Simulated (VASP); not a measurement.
# Si (a cell with a defect) in VASP: further runs

The runs below take Si (a cell with a defect) through single point, with PBE.

All numbers are computed with VASP 6.6.1; they aren't measurements. Logs are shortened: lines on timing, memory, paths and dates and some standing lists are left out, and cuts for length are marked.

## (1) The cell of the first run

The cell holds a defect, 63 atoms: a = 10.860 Å, b = 10.860 Å, c = 10.860 Å, α = 90.00°, β = 90.00°, γ = 90.00°.

## (2) Single point, PBE

File INCAR:

```
  PREC = Accurate
  ENCUT = 520
  EDIFF = 1E-7
  ISMEAR = 0
  SIGMA = 0.02
  LREAL = Auto
  LASPH = T
  NELM = 100
  ALGO = Normal
  ISIF = 2
  LWAVE = F
  LCHARG = T
  GGA = PE
  LELF = T
  LVHAR = T
  NELECT = 250.0
  NBANDS = 163
```

File KPOINTS:

```
Automatic mesh
0
Gamma
  1 1 1
```

File POSCAR:

```
Si
1.0
   10.8600000000      0.0000000000      0.0000000000
    0.0000000000     10.8600000000      0.0000000000
    0.0000000000      0.0000000000     10.8600000000
Si
63
Direct
    0.4979049724     -0.0001398711     -0.0011391344
    0.6269160221      0.1252938306      0.1243986188
    0.7491720994      0.2515220074     -0.0009186924
    0.8745239411      0.3754556169      0.1245972376
    0.7503148250      0.0007519337      0.2500347145
    0.8763596685      0.1247993554      0.3751245856
    0.0001822284      0.0006264273      0.0002784530
    0.1251852670      0.1247677716      0.1263562615
    0.2493645488      0.2497322284      0.0002557090
    0.3733785451      0.3757062615      0.1242125230
    0.5004514733      0.5031081952     -0.0031313076
    0.6237241252      0.6261958564      0.1242589319
    0.7469876611      0.7494279006     -0.0030021179
    0.8743090239      0.8765779926      0.1242893186
    0.2504267956     -0.0004754144      0.2516375691
    0.3751932781      0.1211687845      0.3788548803
    0.4994675875      0.2490160221      0.2510293738
    0.6269016575      0.3755289134      0.3748718232
    0.7490993554      0.5008186924      0.2486259669
    0.8743900552      0.6230567219      0.3748425414
    0.5020418969     -0.0064261510      0.5062406077
    0.6247444751      0.1258274401      0.6247189687
    0.7502826888      0.2497834254      0.4993151013
    0.8740661142      0.3758748619      0.6233877532
    0.7488258748     -0.0001363720      0.7480595764
    0.8745108656      0.1252334254      0.8769350829
   -0.0015161142      0.5007706262     -0.0009366483
    0.1246963168      0.6230537753      0.1243626151
    0.2501131676      0.7520879374     -0.0011674954
    0.3745760589      0.8753949355      0.1252939227
   -0.0003865562      0.2503313076      0.2495880295
    0.1251315838      0.3735912523      0.3751131676
    0.2491789134      0.4996288214      0.2500113260
    0.3746630755      0.6250650092      0.3739412523
    0.4994435543      0.7505118785      0.2496014733
    0.6248523020      0.8752979742      0.3739698895
    0.0015183241     -0.0005096685      0.5004503683
    0.1288293738      0.1211446593      0.6251461326
    0.2504734807      0.2484740331      0.5004573665
    0.3745881215      0.3748215470      0.6246480663
    0.4979522099      0.5012124309      0.5001374770
    0.6220097606      0.6279716390      0.6236855433
    0.7487548803      0.7520510129      0.5001398711
    0.8751762431      0.8753833333      0.6246451197
    0.2564639042     -0.0065569061      0.7517719153
    0.3746895028      0.1257614180      0.8746384899
    0.4994523941      0.2503653775      0.7494509208
    0.6237524862      0.3758600368      0.8736767035
    0.7465465009      0.5034107735      0.7502986188
    0.8741441989      0.6261759669      0.8736585635
    0.0009935543      0.7504725599      0.2510568140
    0.1287953959      0.8747582873      0.3788503683
    0.0001096685      0.4996490792      0.4992652855
    0.1240567219      0.6251388582      0.6247069982
    0.2563040516      0.7478163904      0.5062039595
    0.3895955801      0.8601622468      0.6391025783
    0.0009195212      0.2490635359      0.7494222836
    0.1247793738      0.3754421731      0.8769319521
    0.2501000921      0.5011643646      0.7480751381
    0.3734281768      0.6273639963      0.8727176796
    0.6229112339      0.8766554328      0.8730104052
   -0.0004008287      0.7505077348      0.7494484346
    0.1241429098      0.8752876611      0.8746833333
```

Potentials or basis: VASP PAW PBE potentials, release 64 (Si).

The run is started by

```console
$ cat potpaw_PBE.64/Si/POTCAR > POTCAR
$ mpirun -np 1 vasp_gam > vasp.out
```

OUTCAR:

```text
PREC = Accurate
   ENCUT = 520
   EDIFF = 1E-7
   ISMEAR = 0
   LREAL = Auto
   LASPH = T
   NELM = 100
   ISIF = 2
   GGA = PE
   NELECT = 250.0

 ion  position               nearest neighbor table
   1  0.498  1.000  0.999-  46 2.34  61 2.35  30 2.35   2 2.38
   2  0.627  0.125  0.124-   5 2.34   3 2.34  17 2.37   1 2.38
   3  0.749  0.252  0.999-  26 2.34   2 2.34   4 2.35  48 2.35
   4  0.875  0.375  0.125-   3 2.35  27 2.35  19 2.35  31 2.35
   5  0.750  0.001  0.250-   2 2.34  14 2.34  36 2.35   6 2.35
   6  0.876  0.125  0.375-  31 2.35   5 2.35  23 2.35  37 2.36
[... 33 lines left out ...]
  40  0.375  0.375  0.625-  47 2.35  59 2.35  41 2.35  39 2.35
  41  0.498  0.501  0.500-  34 2.34  40 2.35  42 2.35  18 2.38
  42  0.622  0.628  0.624-  41 2.35  43 2.35  49 2.36
  43  0.749  0.752  0.500-  36 2.34  44 2.35  42 2.35  20 2.38
  44  0.875  0.875  0.625-  62 2.35  25 2.35  43 2.35  37 2.35
  45  0.256  0.993  0.752-  63 2.34  46 2.34  56 2.38  38 2.39
  46  0.375  0.126  0.875-   1 2.34  45 2.34  47 2.35   9 2.35
  47  0.499  0.250  0.749-  48 2.35  40 2.35  46 2.35  22 2.35
  48  0.624  0.376  0.874-  49 2.34  11 2.34  47 2.35   3 2.35
  49  0.747  0.503  0.750-  48 2.34  50 2.34  42 2.36  24 2.39
  50  0.874  0.626  0.874-  49 2.34  13 2.34  62 2.34  27 2.35
  51  0.001  0.750  0.251-  20 2.37  28 2.37  14 2.38  52 2.38
  52  0.129  0.875  0.379-  15 2.34  37 2.34  51 2.38  55 2.39
  53  0.000  0.500  0.499-  20 2.34  24 2.34  54 2.35  32 2.35
  54  0.124  0.625  0.625-  59 2.34  55 2.34  62 2.35  53 2.35
  55  0.256  0.748  0.506-  34 2.34  54 2.34  56 2.38  52 2.39
  56  0.390  0.860  0.639-  55 2.38  21 2.38  45 2.38
  57  0.001  0.249  0.749-  58 2.37  26 2.37  24 2.38  38 2.38
  58  0.125  0.375  0.877-   9 2.34  27 2.34  57 2.37  59 2.38
  59  0.250  0.501  0.748-  54 2.34  60 2.35  40 2.35  58 2.38
  60  0.373  0.627  0.873-  29 2.35  59 2.35  11 2.35
  61  0.623  0.877  0.873-   1 2.35  25 2.35  13 2.35
  62  1.000  0.751  0.749-  50 2.34  44 2.35  63 2.35  54 2.35
  63  0.124  0.875  0.875-  29 2.34  45 2.34  62 2.35   7 2.35

  LATTYP: Found a simple cubic cell.
 ALAT       =    10.8600000000

  Lattice vectors:

 A1 = (  10.8600000000,   0.0000000000,   0.0000000000)
 A2 = (   0.0000000000,  10.8600000000,   0.0000000000)
 A3 = (   0.0000000000,   0.0000000000,  10.8600000000)

Analysis of symmetry for initial positions (statically):
=====================================================================
 Subroutine PRICEL returns:
 Original cell was already a primitive cell.

 Routine SETGRP: Setting up the symmetry group for a
 simple cubic supercell.

 Subroutine GETGRP returns: Found  1 space group operations
 (whereof  1 operations were pure point group operations)
 out of a pool of 48 trial point group operations.

The static configuration has the point symmetry C_1 .

Analysis of symmetry for dynamics (positions and initial velocities):
=====================================================================
 Subroutine PRICEL returns:
 Original cell was already a primitive cell.

 Routine SETGRP: Setting up the symmetry group for a
 simple cubic supercell.

 Subroutine GETGRP returns: Found  1 space group operations
 (whereof  1 operations were pure point group operations)
 out of a pool of 48 trial point group operations.

The dynamic configuration has the point symmetry C_1 .

 Subroutine INISYM returns: Found  1 space group operations
 (whereof  1 operations are pure point group operations),
 and found     1 'primitive' translations

----------------------------------------------------------------------------------------

                                     Primitive cell

  volume of cell :    1280.8241

  direct lattice vectors                    reciprocal lattice vectors
    10.860000000  0.000000000  0.000000000     0.092081031  0.000000000  0.000000000
     0.000000000 10.860000000  0.000000000     0.000000000  0.092081031  0.000000000
     0.000000000  0.000000000 10.860000000     0.000000000  0.000000000  0.092081031

  length of vectors
    10.860000000 10.860000000 10.860000000     0.092081031  0.092081031  0.092081031

  position of ions in fractional coordinates (direct lattice)
     0.497904972  0.999860129  0.998860866
     0.626916022  0.125293831  0.124398619
     0.749172099  0.251522007  0.999081308
     0.874523941  0.375455617  0.124597238
     0.750314825  0.000751934  0.250034715
     0.876359669  0.124799355  0.375124586
[... 55 lines left out ...]
     0.999599171  0.750507735  0.749448435
     0.124142910  0.875287661  0.874683333

  ion indices of the primitive-cell ions
   primitive index   ion index
                 1           1
                 2           2
                 3           3
                 4           4
                 5           5
                 6           6
[... 55 lines left out ...]
                62          62
                63          63

----------------------------------------------------------------------------------------

 KPOINTS: Automatic mesh

Automatic generation of k-mesh.
 Grid dimensions read from file:
 generate k-points for:    1    1    1

 Generating k-lattice:

  Cartesian coordinates                     Fractional coordinates (reciprocal lattice)
     0.092081031  0.000000000  0.000000000     1.000000000  0.000000000  0.000000000
     0.000000000  0.092081031  0.000000000     0.000000000  1.000000000  0.000000000
     0.000000000  0.000000000  0.092081031     0.000000000  0.000000000  1.000000000

  Length of vectors
     0.092081031  0.092081031  0.092081031

  Shift w.r.t. Gamma in fractional coordinates (k-lattice)
     0.000000000  0.000000000  0.000000000

 Subroutine IBZKPT returns following result:
 ===========================================

 Found      1 irreducible k-points:

 Following reciprocal coordinates:
            Coordinates               Weight
  0.000000  0.000000  0.000000      1.000000
   k-points           NKPTS =      1   k-points in BZ     NKDIM =      1   number of bands    NBANDS=    163
   number of dos      NEDOS =    301   number of ions     NIONS =     63
   total plane-waves  NPLWV = 592704
   dimension x,y,z NGX =    84 NGY =   84 NGZ =   84
   dimension x,y,z NGXF=   168 NGYF=  168 NGZF=  168
   ions per type =              63
   NGX,Y,Z   is equivalent  to a cutoff of  12.86, 12.86, 12.86 a.u.
   NGXF,Y,Z  is equivalent  to a cutoff of  25.72, 25.72, 25.72 a.u.
 SYSTEM =  unknown system
   PREC   = accura    normal or accurate (medium, high low for compatibility)
   ISTART =      0    job   : 0-new  1-cont  2-samecut
   ICHARG =      2    charge: 1-file 2-atom 10-const
   ISPIN  =      1    spin polarized calculation?
   LNONCOLLINEAR =      F non collinear calculations
   LSORBIT =      F    spin-orbit coupling
   LASPH  =      T    aspherical Exc in radial PAW
   ENCUT  =  520.0 eV  38.22 Ry    6.18 a.u.  20.19 20.19 20.19*2*pi/ulx,y,z
   NELM   =    100;   NELMIN=  2; NELMDL= -5     # of ELM steps
   EDIFF  = 0.1E-06   stopping-criterion for ELM
   LREAL  =      T    real-space projection
   EDIFFG = 0.1E-05   stopping-criterion for IOM
   NSW    =      0    number of steps for IOM
   IBRION =     -1    ionic relax: 0-MD 1-quasi-New 2-CG
   NFREE  =      0    steps in history (QN), initial steepest desc. (CG)
   ISIF   =      2    stress and relaxation
   ISYM   =      2    0-nonsym 1-usesym 2-fastsym
   POTIM  = 0.5000    time-step for ionic-motion
   TEBEG  =    0.0;   TEEND  =   0.0 temperature during run
   PSTRESS=    0.0 pullay stress
   NELECT =     250.0000    total number of electrons
   NUPDOWN=      -1.0000    fix difference up-down
   EMIN   =  10.00;   EMAX   =-10.00  energy-range for DOS
   EFERMI =   0.00;   METHOD = LEGACY
   ISMEAR =     0;   SIGMA  =   0.02  broadening in eV -4-tet -1-fermi 0-gaus
   EFERMI_NEDOS =   21; number of points for ismear=-14 and -15
   IALGO  =     38    algorithm
   IMIX   =      4    mixing-type and parameters
     AMIX     =   0.40;   BMIX     =  1.00
     AMIX_MAG =   1.60;   BMIX_MAG =  1.00
  volume/ion in A,a.u.               =      20.33       137.20
  Fermi-wavevector in a.u.,A,eV,Ry     =   0.949639  1.794557 12.269916  0.901813
  Thomas-Fermi vector in A             =   2.077940
   LORBIT       =      0    0 simple, 1 ext, 2 COOP (PROOUT), +10 PAW based schemes
   GGA     = PE    functional components
   LHFCALC =     F    Hartree Fock is set to
   AEXX    =    0.0000 exact exchange contribution
   IVDW    =     0    specifies the selected vdW correction
   LEPSILON=     F    determine dielectric tensor
   LRPA    =     F    only Hartree local field effects (RPA)
 non-spin polarized calculation
 Gauss-broadening in eV      SIGMA  =   0.02
  energy-cutoff  :      520.00
  volume of cell :     1280.82
 maximum number of plane-waves:     17229
 NGX is ok and might be reduce to    84
   NGX = 41   NGY = 41   NGZ = 41

 number of electron     249.9999985 magnetization

 Free energy of the ion-electron system (eV)
  ---------------------------------------------------
  ext. energy  EPLUGINS =         0.00000000
  ---------------------------------------------------
  free energy    TOTEN  =      -344.41815012 eV

  energy without entropy =     -344.41815012  energy(sigma->0) =     -344.41815012

 E-fermi :   5.5022     XC(G=0):  -9.3047

 val. band max:        5.4058704155   @ k =   0.0000   0.0000   0.0000
 cond. band min:       6.2584350122   @ k =   0.0000   0.0000   0.0000
 fundamental gap:      0.8525645966
 Fermi energy:         5.5022441702

 k-point     1 :       0.0000    0.0000    0.0000
  band No.  band energies     occupation
      1      -6.1861      2.00000
      2      -5.1461      2.00000
      3      -5.1451      2.00000
      4      -5.1270      2.00000
      5      -5.1220      2.00000
      6      -5.1218      2.00000
[... 129 lines left out ...]
    136       6.9023      0.00000
    137       6.9272      0.00000
 [bands above 137 left out]

------------------------ aborting loop because EDIFF is reached ----------------------------------------

  FORCE on cell =-STRESS in cart. coord.  units (eV):
  Direction    XX          YY          ZZ          XY          YZ          ZX
  --------------------------------------------------------------------------------------
  -------------------------------------------------------------------------------------
  Total       -4.1753875     -4.1910074     -4.1439875      0.9609517      0.8724686     -0.8308484
  in kB       -5.2229744     -5.2425133     -5.1836962      1.2020504      1.0913672     -1.0393047
  external PRESSURE =      -5.2163946 kB  Pullay stress =       0.0000000 kB

 VOLUME and BASIS-vectors are now :
 -----------------------------------------------------------------------------
  energy-cutoff  :      520.00
  volume of cell :     1280.82
      direct lattice vectors                 reciprocal lattice vectors
    10.860000000  0.000000000  0.000000000     0.092081031  0.000000000  0.000000000
     0.000000000 10.860000000  0.000000000     0.000000000  0.092081031  0.000000000
     0.000000000  0.000000000 10.860000000     0.000000000  0.000000000  0.092081031

 POSITION                                       TOTAL-FORCE (eV/Angst)
 -----------------------------------------------------------------------------------
      5.40725     10.85848     10.84763        -0.001715     -0.004190      0.003955
      6.80831      1.36069      1.35097        -0.002089     -0.008487      0.001821
      8.13601      2.73153     10.85002         0.005852     -0.018782      0.008259
      9.49733      4.07745      1.35313         0.004702     -0.005328      0.003010
      8.14842      0.00817      2.71538         0.000502     -0.007125      0.005624
      9.51727      1.35532      4.07385        -0.004328      0.000934      0.002593
[... 55 lines left out ...]
     10.85565      8.15051      8.13901         0.001254     -0.002354      0.000857
      1.34819      9.50562      9.49906        -0.002100     -0.003791      0.000227
 -----------------------------------------------------------------------------------
    total drift:                               -0.016060      0.014120     -0.023584

  FREE ENERGIE OF THE ION-ELECTRON SYSTEM (eV)
  ---------------------------------------------------
  free  energy   TOTEN  =      -344.4181501182 eV

  energy  without entropy=     -344.4181501182  energy(sigma->0) =     -344.41815012
```

Wall time 4 min (1 thread of Intel Xeon 6975P-C (Granite Rapids), shared host); peak memory 1 GiB.

What came out:

| Quantity | Value |
| --- | --- |
| Free energy | -344.4182 eV |
| Largest force | 0.248 eV/Å |

Forces in eV/Å, atoms in the order of the input:
```
Si  -0.002 -0.004  0.004
Si  -0.002 -0.008  0.002
Si   0.006 -0.019  0.008
Si   0.005 -0.005  0.003
Si   0.001 -0.007  0.006
Si  -0.004  0.001  0.003
Si   0.006 -0.001 -0.001
Si   0.000  0.001 -0.005
Si   0.001 -0.006 -0.001
Si   0.000 -0.007  0.005
Si   0.016 -0.019  0.020
Si   0.007 -0.007  0.014
Si   0.018 -0.016  0.019
Si   0.006  0.000  0.004
Si  -0.002  0.003 -0.011
Si  -0.021  0.021 -0.020
Si   0.003  0.002 -0.002
Si  -0.002 -0.004  0.008
Si   0.008 -0.007  0.017
Si   0.004  0.003  0.008
Si   0.010  0.045 -0.043
Si   0.001  0.000  0.003
Si   0.001 -0.004  0.006
Si   0.008 -0.008  0.001
Si   0.003 -0.005 -0.005
Si   0.002 -0.008  0.000
Si   0.019 -0.006  0.009
Si   0.009  0.003  0.002
Si   0.005  0.002  0.003
Si   0.004 -0.005  0.003
Si   0.003 -0.004  0.003
Si   0.001  0.004  0.003
Si   0.010 -0.001  0.005
Si   0.002  0.000 -0.001
Si   0.001 -0.002  0.003
Si   0.000 -0.003 -0.001
Si  -0.010  0.005 -0.001
Si  -0.021  0.022 -0.020
Si  -0.004  0.009 -0.002
Si   0.006 -0.005  0.004
Si  -0.004  0.000  0.009
Si   0.050 -0.050 -0.005
Si   0.000  0.003  0.009
Si   0.004 -0.007  0.005
Si  -0.043  0.045  0.010
Si   0.004  0.002  0.001
Si   0.002 -0.001  0.001
Si   0.005 -0.019  0.006
Si   0.022 -0.022  0.016
Si   0.018 -0.005  0.008
Si  -0.003 -0.002 -0.004
Si  -0.020  0.020 -0.019
Si   0.004 -0.001  0.008
Si   0.000 -0.001  0.003
Si  -0.048 -0.011 -0.047
Si  -0.145  0.153 -0.131
Si   0.003 -0.003  0.002
Si   0.008 -0.002  0.000
Si   0.007 -0.001 -0.007
Si  -0.001 -0.045  0.042
Si   0.042 -0.001  0.040
Si   0.001 -0.002  0.001
Si  -0.002 -0.004  0.000
```

Levels at points of the mesh, in eV from the Fermi level:
| k point | band 121 | band 122 | band 123 | band 124 | band 125 | band 126 | band 127 | band 128 | band 129 | band 130 |
| --- | --- | --- | --- | --- | --- | --- | --- | --- | --- | --- |
| (0.00, 0.00, 0.00) | -0.96 | -0.96 | -0.11 | -0.11 | -0.10 | 0.76 | 0.76 | 0.76 | 0.99 | 0.99 |

Caveat: the k points lie up to 0.58 Å⁻¹ apart; the cell carries a net charge on a neutralising background, which shifts energy and pressure; the cell is charged against a uniform background, so pressure and absolute levels hang on convention.

[end of part 1 of 3]
